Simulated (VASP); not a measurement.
# CuPd2F: a set of VASP runs, part 2 of 5

Aim: see what CuPd2F gives as the level of theory, the job and the settings change. The cell is generated by rule, not measured, and may not be a known phase.

VASP 6.6.1, plane waves and PAW; the level of theory is named at each step.

Still holding for the runs below: This run has no spin polarisation, although Cu can carry a moment. The k-mesh is coarse for a metal.

So far, pressure (GPa): step 2 (rough relaxation of the start cell) 0.221.

## Step 3: Second relaxation

Level of this step: PBE, no spin polarisation; plane waves and PAW (Cu, Pd, F); invented cell (VASP).

The basis stayed that of the start cell while the cell moved. A rerun from the cell reached resets it; the error of the finite cutoff stays. The mesh changes with the cell too.

The input, INCAR:

```
SYSTEM = CuPd2F
PREC = Normal
ENCUT = 520
EDIFF = 1E-05
NELM = 60
ISMEAR = -1
SIGMA = 0.05
LREAL = .FALSE.
ALGO = Fast
GGA = PE
NBANDS = 25
LORBIT = 11
LWAVE = .FALSE.
LCHARG = .FALSE.
KPAR = 2
IBRION = 2
NSW = 40
ISIF = 3
EDIFFG = -0.04
```

The input, POSCAR:

```
CuPd2F
1.0
    4.3225470844      0.0000000000      0.0000000000
   -2.1612735422      3.7434355861      0.0000000000
    0.0000000000      0.0000000000      3.7668491375
Cu Pd F
1 2 1
Direct
    0.0000000000      0.0000000000      0.5000000000
    0.3333333300      0.6666666700      0.0000000000
    0.6666666700      0.3333333300      0.0000000000
    0.0000000000      0.0000000000      0.0000000000
```

The input, KPOINTS:

```
Automatic mesh
0
Gamma
4 4 4
0 0 0
```

The projector-augmented-wave data sets are Cu, Pd and F (PBE family, release 64).

The run is started by

```console
$ mpirun -np 2 vasp_std
```

Output:

```text
[... set-up lines as in an earlier step ...]
 entering main loop
       N       E                     dE             d eps       ncg     rms          rms(c)
DAV:   1     0.305506523863E+03    0.30551E+03   -0.18038E+04   600   0.184E+03
DAV:   2     0.779025914108E+01   -0.29772E+03   -0.28052E+03   635   0.385E+02
DAV:   3    -0.164059388721E+02   -0.24196E+02   -0.23327E+02   728   0.115E+02
DAV:   4    -0.170652357007E+02   -0.65930E+00   -0.65147E+00   702   0.180E+01
DAV:   5    -0.170816633144E+02   -0.16428E-01   -0.16426E-01   787   0.288E+00    0.190E+01
RMM:   6    -0.263059611765E+02   -0.92243E+01   -0.60133E+01   694   0.859E+01    0.190E+01
RMM:   7    -0.162655803062E+02    0.10040E+02   -0.20527E+01   608   0.556E+01    0.841E+00
RMM:   8    -0.149411172539E+02    0.13245E+01   -0.33612E+00   634   0.237E+01    0.405E+00
RMM:   9    -0.148567835345E+02    0.84334E-01   -0.15389E+00   651   0.127E+01    0.541E+00
RMM:  10    -0.148411850678E+02    0.15598E-01   -0.52085E-01   622   0.105E+01    0.232E+00
RMM:  11    -0.147959940927E+02    0.45191E-01   -0.47578E-02   669   0.152E+00    0.176E+00
RMM:  12    -0.147681749086E+02    0.27819E-01   -0.20630E-02   694   0.953E-01    0.123E+00
RMM:  13    -0.147504881915E+02    0.17687E-01   -0.19137E-02   705   0.105E+00    0.589E-01
RMM:  14    -0.147489930974E+02    0.14951E-02   -0.31843E-03   681   0.348E-01    0.491E-01
RMM:  15    -0.147476002935E+02    0.13928E-02   -0.14885E-02   756   0.124E+00    0.392E-01
RMM:  16    -0.147459578321E+02    0.16425E-02   -0.14962E-03   622   0.446E-01    0.370E-02
RMM:  17    -0.147459362205E+02    0.21612E-04   -0.29301E-04   568   0.109E-01    0.461E-02
RMM:  18    -0.147459197577E+02    0.16463E-04   -0.89079E-05   491   0.103E-01    0.190E-02
RMM:  19    -0.147459274584E+02   -0.77007E-05   -0.41654E-05   452   0.428E-02
   1 F= -.14745927E+02 E0= -.14733703E+02  d E =-.147459E+02
 curvature:   0.00 expect dE= 0.000E+00 dE for cont linesearch  0.000E+00
 trial: gam= 0.00000 g(F)=  0.504E-43 g(S)=  0.854E+00 ort = 0.000E+00 (trialstep = 0.100E+01)
 search vector abs. value=  0.854E+00
 bond charge predicted
       N       E                     dE             d eps       ncg     rms          rms(c)
DAV:   1    -0.295523512362E+02   -0.14806E+02   -0.26971E+02   713   0.254E+02    0.294E+01
RMM:   2    -0.149170115714E+02    0.14635E+02   -0.48580E+01   641   0.787E+01    0.718E+00
RMM:   3    -0.154946083847E+02   -0.57760E+00   -0.80896E+00   625   0.294E+01    0.885E+00
RMM:   4    -0.151911882455E+02    0.30342E+00   -0.14232E+00   636   0.137E+01    0.681E+00
RMM:   5    -0.150128679745E+02    0.17832E+00   -0.61191E-01   648   0.702E+00    0.325E+00
RMM:   6    -0.150726858387E+02   -0.59818E-01   -0.27734E-01   664   0.496E+00    0.507E+00
RMM:   7    -0.149874535126E+02    0.85232E-01   -0.92689E-02   648   0.304E+00    0.893E-01
RMM:   8    -0.149819288714E+02    0.55246E-02   -0.41470E-02   646   0.161E+00    0.148E+00
RMM:   9    -0.149670954611E+02    0.14833E-01   -0.10685E-02   663   0.964E-01    0.347E-01
RMM:  10    -0.149665644573E+02    0.53100E-03   -0.20417E-03   684   0.370E-01    0.439E-01
RMM:  11    -0.149655592601E+02    0.10052E-02   -0.70179E-04   653   0.226E-01    0.167E-01
RMM:  12    -0.149653618591E+02    0.19740E-03   -0.43365E-04   682   0.151E-01    0.111E-01
RMM:  13    -0.149653163333E+02    0.45526E-04   -0.81647E-05   551   0.982E-02    0.794E-02
RMM:  14    -0.149652734192E+02    0.42914E-04   -0.51440E-05   463   0.457E-02    0.182E-02
RMM:  15    -0.149652713081E+02    0.21112E-05   -0.19129E-05   397   0.461E-02
   2 F= -.14965271E+02 E0= -.14942576E+02  d E =-.219344E+00
[... from here on, the cycles between the ionic steps are left out ...]
   3 F= -.15004555E+02 E0= -.14985740E+02  d E =-.258627E+00
   4 F= -.15004011E+02 E0= -.14984459E+02  d E =-.258083E+00
   5 F= -.15004590E+02 E0= -.14985341E+02  d E =-.258662E+00
   6 F= -.15017575E+02 E0= -.14996618E+02  d E =-.129849E-01
   7 F= -.15020340E+02 E0= -.14998261E+02  d E =-.157499E-01
   8 F= -.15020353E+02 E0= -.14997989E+02  d E =-.157635E-01
   9 F= -.15020396E+02 E0= -.14998253E+02  d E =-.158060E-01
 curvature:  -0.46 expect dE=-0.444E-03 dE for cont linesearch -0.249E-04
 ZBRENT: bisectioning
 opt :   1.5592  next Energy=   -15.020434 (dE=-0.158E-01)
 bond charge predicted
       N       E                     dE             d eps       ncg     rms          rms(c)
DAV:   1    -0.150206388166E+02   -0.23633E-03   -0.71139E-03   609   0.649E-01    0.127E-01
RMM:   2    -0.150212976630E+02   -0.65885E-03   -0.10888E-03   610   0.312E-01    0.328E-01
RMM:   3    -0.150205160347E+02    0.78163E-03   -0.94990E-04   596   0.432E-01    0.971E-02
RMM:   4    -0.150204075737E+02    0.10846E-03   -0.13567E-04   571   0.160E-01    0.485E-02
RMM:   5    -0.150203837708E+02    0.23803E-04   -0.47915E-05   491   0.717E-02    0.159E-02
RMM:   6    -0.150203817975E+02    0.19733E-05   -0.13289E-05   335   0.413E-02
  10 F= -.15020382E+02 E0= -.14998295E+02  d E =-.157919E-01
 curvature:  -0.72 expect dE=-0.254E-03 dE for cont linesearch -0.249E-06
 trial: gam= 0.04202 g(F)=  0.426E-43 g(S)=  0.356E-03 ort =-0.813E-04 (trialstep = 0.107E+01)
 search vector abs. value=  0.383E-03
 reached required accuracy - stopping structural energy minimisation
```

Run time: 31 s. Hardware: 2 MPI ranks of Intel Xeon Platinum 8259CL at 2.50GHz (Skylake/Cascade Lake), shared host; peak memory 0.28 GiB; 61 s of CPU time.

From OUTCAR (step 3):

```text
  LATTYP: Found a hexagonal cell.
 ALAT       =     4.3225470844
 C/A-ratio  =     0.8714420142

The static configuration has the point symmetry D_6h.

 Found     12 irreducible k-points:

   k-points           NKPTS =     12   k-points in BZ     NKDIM =     12   number of bands    NBANDS=     25

   dimension x,y,z NGX =    24 NGY =   24 NGZ =   24
   dimension x,y,z NGXF=    48 NGYF=   48 NGZF=   48

   ENCUT  =  520.0 eV  38.22 Ry    6.18 a.u.   8.04  8.04  7.00*2*pi/ulx,y,z

   NELECT =      38.0000    total number of electrons

 E-fermi :   4.5285

 k-point     1 :       0.0000    0.0000    0.0000
  band No.  band energies     occupation
    ...
     16       3.7328      2.00000
     17       3.7623      2.00000
     18       3.7624      2.00000
     19       4.2326      1.99463
     20       4.2326      1.99463
     21      10.9517      0.00000
     22      10.9517      0.00000
     23      11.0374      0.00000
     24      11.9009      0.00000
     25      12.0856      0.00000

 k-point     2 :       0.2500    0.0000    0.0000
  band No.  band energies     occupation
    ...
     16       3.7320      2.00000
     17       3.8291      2.00000
     18       3.9465      1.99998
     19       4.0290      1.99991
     20       4.2501      1.99239
     21       7.8258      0.00000
     22       9.4256      0.00000
     23      10.4216      0.00000
     24      12.7412      0.00000
     25      13.8571      0.00000

  Total        0.1121013      0.1121013      0.0661380      0.0000000      0.0000000      0.0000000
  in kB        2.6604486      2.6604486      1.5696213      0.0000000      0.0000000      0.0000000
  external PRESSURE =       2.2968395 kB  Pullay stress =       0.0000000 kB

  energy-cutoff  :      520.00
  volume of cell :       67.51
      direct lattice vectors                 reciprocal lattice vectors
     4.564765608  0.000000000  0.000000000     0.219069299  0.126479718 -0.000000000
    -2.282382804  3.953202981  0.000000000     0.000000000  0.252959437 -0.000000000
    -0.000000000  0.000000000  3.741096210     0.000000000 -0.000000000  0.267301332

 POSITION                                       TOTAL-FORCE (eV/Angst)
 -----------------------------------------------------------------------------------
     -0.00000      0.00000      1.87055        -0.000000     -0.000000      0.000000
     -0.00000      2.63547      0.00000         0.000000     -0.000000     -0.000000
      2.28238      1.31773      0.00000         0.000000      0.000000      0.000000
      0.00000      0.00000      0.00000        -0.000000     -0.000000      0.000000
 -----------------------------------------------------------------------------------
    total drift:                                0.000000     -0.000000      0.000000

  FREE ENERGIE OF THE ION-ELECTRON SYSTEM (eV)
  ---------------------------------------------------
  free  energy   TOTEN  =       -15.0203817975 eV

  energy  without entropy=      -14.9762074989  energy(sigma->0) =      -14.99829465

 total charge
# of ion       s       p       d       tot
------------------------------------------
    1        0.320   0.222   9.274   9.816
    2        0.362   0.204   8.597   9.162
    3        0.362   0.204   8.597   9.162
    4        1.759   4.320   0.000   6.079
--------------------------------------------------
tot          2.802   4.950  26.467  34.219

[... 2 parts as in an earlier step ...]

[... 7 further parts left out ...]
```

CONTCAR:

```
CuPd2F
   1.00000000000000
     4.5647656083187762    0.0000000000000000    0.0000000000000000
    -2.2823828041593881    3.9532029814121388    0.0000000000000000
    -0.0000000000000000    0.0000000000000000    3.7410962095377349
  Cu              Pd              F
     1     2     1
Direct
     0.0000000000000000    0.0000000000000000    0.5000000000000000
     0.3333333300000021    0.6666666699999979    0.0000000000000000
     0.6666666699999979    0.3333333300000021    0.0000000000000000
     0.0000000000000000    0.0000000000000000    0.0000000000000000
```

Relaxation path:

```
step  energy less that of the first step (eV)  largest force (eV/Å)  pressure (GPa)  volume (Å³)
   1                                   0.0000                0.0000           11.77        60.95
   2                                  -0.2193                0.0000           -3.84        71.32
   3                                  -0.2586                0.0000            0.10        67.84
   4                                  -0.2581                0.0000           -1.14        68.46
   5                                  -0.2587                0.0000           -0.63        68.22
   6                                  -0.2716                0.0000           -0.36        67.79
   7                                  -0.2744                0.0000           -0.34        67.53
   8                                  -0.2744                0.0000            0.36        67.45
   9                                  -0.2745                0.0000            0.39        67.49
  10                                  -0.2745                0.0000            0.23        67.51
```

```
conventional cell, symmetrised  before  after   change
                         a (Å)   4.323  4.565   +5.6 %
                         b (Å)   4.323  4.565   +5.6 %
                         c (Å)   3.767  3.741   -0.7 %
              volume (Å³/atom)   15.24  16.88  +10.8 %
```

Final coordinates:

```xyz
4
Lattice="4.5648 0.0000 0.0000 -2.2824 3.9532 0.0000 0.0000 0.0000 3.7411" Properties=species:S:1:pos:R:3 pbc="T T T"
Cu    0.0000    0.0000    1.8705
Pd    0.0000    2.6355    0.0000
Pd    2.2824    1.3177    0.0000
F     0.0000    0.0000    0.0000
```

This step gave:

```
irreducible k-points            : 12
free energy (TOTEN)             : -15.02 eV
energy at zero smearing         : -15.00 eV
Fermi energy                    : 4.529 eV
pressure                        : 0.2297 GPa
SCF cycles over all ionic steps : 100
```

It ends with forces that vanish by symmetry and a pressure of 0.23 GPa.

(Continued in part 3 of 5.)

[Lines on the potential files, build, host, timing and source positions are cut from VASP's logs without a mark.]

[Logs are printed without paths, hosts, clocks, repeated set-up lines and the standing remarks that a program may print on its own settings, such as how far it seeks lower states.]

[Hosts, paths, dates, database ids (printed as entryN), source tags and the programs' standing remarks are cut or masked in the printed files.]

[A measured line is paired with the nearest computed mode of its activity, which favours agreement.]

[In band tables of VASP the shares of atoms and orbitals are scaled to a sum of 1 inside the atoms' spheres.]
